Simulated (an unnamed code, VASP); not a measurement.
**Two plane-wave programs on Rb2ClF**

```
CELL_PARAMETERS angstrom
2.23496 1.29035 6.81818
-2.23496 1.29035 6.81818
0.00000 -2.58071 6.81818
ATOMIC_POSITIONS crystal
F 0.00000 0.00000 0.00000
Cl 0.50000 0.50000 0.50000
Rb 0.26395 0.26395 0.26395
Rb 0.73605 0.73605 0.73605
```

Change from the starting cell: epitaxial_xy strain +4.1%.

Alike in both runs: task single point; functional r2SCAN; k mesh 8 × 8 × 8; no spin polarisation.

```csv
,VASP,unnamed code
version,VASP 6.6.1,unnamed code
potentials or method,"VASP PAW PBE potentials, release 64 (F, Cl, Rb_sv)","plane waves, PAW"
plane-wave cutoff (eV),520,500
occupations,"gaussian, width 0.01 eV",fixed
valence electrons in the cell,32,32
```

The unnamed code gave:

```
gap on the k mesh at the Fermi level (eV)       : 5.57
pressure (GPa)                                  : -0.8
largest component of the traceless stress (GPa) : 0.71
```

**Question.** Estimate VASP's values.

**Answer.** gap on the k mesh at the Fermi level (eV): 5.58; pressure (GPa): -0.8; largest component of the traceless stress (GPa): 0.70.

Caveats: the PAW data sets were made with another functional, which shifts forces and pressure a little (VASP). A k mesh can miss the band edges.

Time and hardware:

- unnamed code: 22 s of wall time on 4 threads (processor not recorded), started by `dft run input.yaml --threads 4 --pin off --max-ram 3686MiB --backend cpu --events-out ev --progress --plain --runs-dir out`.

Each run was timed once on a host shared with other jobs, which can slow it. A run may also have computed things that aren't shown. The unnamed code was a development build.
